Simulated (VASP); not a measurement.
Wanted: the native input for a VASP 6.6.1 run.

| Quantity | Value |
| --- | --- |
| Task | relaxation of the atoms |
| Functional | PBE |
| Dispersion | D3(BJ) |
| Potentials or basis | VASP PAW PBE potentials, release 64 (Sn_d, Cl) |
| Cutoff | 400 eV |
| k mesh | 1 × 1 × 1 |
| Occupations | gaussian, width 0.01 eV |
| Spin | no spin polarisation |
| Atoms held fixed (from 0) | [0] |
| Further INCAR settings | ALGO = Normal; EDIFF = 1e-07; ISYM = 0; IBRION = 2; EDIFFG = -0.03; NSW = 120 |

The structure of SnCl4 lies in POSCAR:

```
SnCl4
1.0
   14.2077045379      0.0000000000      0.0000000000
    0.0000000000     14.7077045379      0.0000000000
    0.0000000000      0.0000000000     15.2077045379
Sn Cl
1 4
Selective dynamics
Direct
    0.4999998463      0.5034009973      0.5000007000  F F F
    0.5321955810      0.3671604395      0.5702710875  T T T
    0.6212802635      0.6051816872      0.5260035993  T T T
    0.3603159023      0.5628351432      0.5535703555  T T T
    0.4862084070      0.4784196265      0.3501542578  T T T
```

One way to write it, as run:

INCAR

```
SYSTEM = SnCl4
PREC     = Accurate       ! precision mode
ENCUT    = 400            ! plane-wave cutoff, eV
EDIFF    = 1E-7           ! SCF threshold, eV
ISMEAR   = 0              ! smearing method
SIGMA    = 0.01           ! smearing width, eV
LREAL    = .FALSE.        ! projectors in reciprocal space
LASPH    = .TRUE.         ! aspherical terms in the spheres
NELM     = 100            ! most SCF steps
ALGO     = Normal         ! electronic algorithm
ISIF     = 2              ! what is computed and relaxed
LWAVE    = .FALSE.        ! write WAVECAR
LCHARG   = .FALSE.        ! write CHGCAR
GGA      = PE             ! functional
IVDW     = 12             ! dispersion correction
IBRION   = 2              ! ionic algorithm
NSW      = 120            ! ionic steps
EDIFFG   = -0.03          ! ionic threshold
ISYM     = 0
```

KPOINTS

```
Automatic mesh
0
G
  1 1 1
  0 0 0
```

Potentials or basis: VASP PAW PBE potentials, release 64 (Sn_d, Cl).

Run with:

```bash
$ cat potpaw_PBE.64/Sn_d/POTCAR potpaw_PBE.64/Cl/POTCAR > POTCAR
$ mpirun -np 1 vasp_gam > vasp.out
```

Results of the run:

```json
{
  "Energy gained by relaxing": "0.0 meV/atom",
  "Ionic steps": "2",
  "Gap between the frontier levels": "4.00 eV",
  "Dispersion energy per atom": "-0.043 eV"
}
```

Caveat: spin-orbit coupling is left out, which moves the levels of the heavy elements.

Wall time 3.5 min on 1 thread of Intel(R) Xeon(R) 6975P-C (Granite Rapids) (shared host), peak memory 1.5 GiB.
